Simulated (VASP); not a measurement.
A convergence study with VASP on Tc (hcp): one setting is varied, all else stays as given below, so the limit is that of these other settings. The cell's lengths are 1 % over those of the tabulated start and one atom is moved, so it is off equilibrium.

```
CELL_PARAMETERS angstrom
      1.38370    -2.39664     0.00000
      1.38370     2.39664     0.00000
      0.00000     0.00000     4.43390
ATOMIC_POSITIONS crystal
  Tc 0.33333 0.66667 0.25000
  Tc 0.68856 0.35523 0.75000
```

Method: PBE GGA, VASP's PBE PAW potentials (set 64) (plane waves; VASP 6.6.1). The tightest run used: 1000 eV cut-off, 17×17×9 Γ-centred mesh, first-order Methfessel-Paxton smearing of 0.10 eV, potentials Tc_pv.

The reference is ENCUT = 1000, which took about 20 core-minutes. Times come from single runs on busy shared machines, so they are rough: good to a factor of about 2.

Q: Of the settings ENCUT = 150; ENCUT = 200; ENCUT = 250; ENCUT = 300; ENCUT = 350; ENCUT = 400; ENCUT = 450; ENCUT = 500; ENCUT = 550; ENCUT = 600; ENCUT = 650; ENCUT = 700; ENCUT = 750; ENCUT = 800; ENCUT = 850; ENCUT = 1000, which is the lowest that keeps the difference from the reference in the stress, largest component (GPa) within 0.2 from there on, and what does it cost?

A: ENCUT = 750; its cost over the reference is within a factor of 2.
```csv
setting,"difference in the stress, largest component (GPa)",cost over the reference
ENCUT = 150,893.42,about 1/20
ENCUT = 200,161.98,about 1/10
ENCUT = 250,22.36,about 1/8
ENCUT = 300,1.62,about 1/6
ENCUT = 350,1.14,about 1/4
ENCUT = 400,1.48,about 1/4
ENCUT = 450,1.01,about 1/3
ENCUT = 500,0.50,about 1/3
ENCUT = 550,0.27,within a factor of 2
ENCUT = 600,0.25,within a factor of 2
ENCUT = 650,0.29,within a factor of 2
ENCUT = 700,0.31,within a factor of 2
ENCUT = 750,0.00,within a factor of 2
ENCUT = 800,0.00,within a factor of 2
ENCUT = 850,0.00,within a factor of 2
ENCUT = 1000,0.00,reference
```

Left out are rungs that failed or repeat a setting and relaxations that didn't move; long series are thinned to 24 rows.

The compound is Tc in the hcp structure. The cell was not relaxed at this level, it is distorted from the ideal structure.
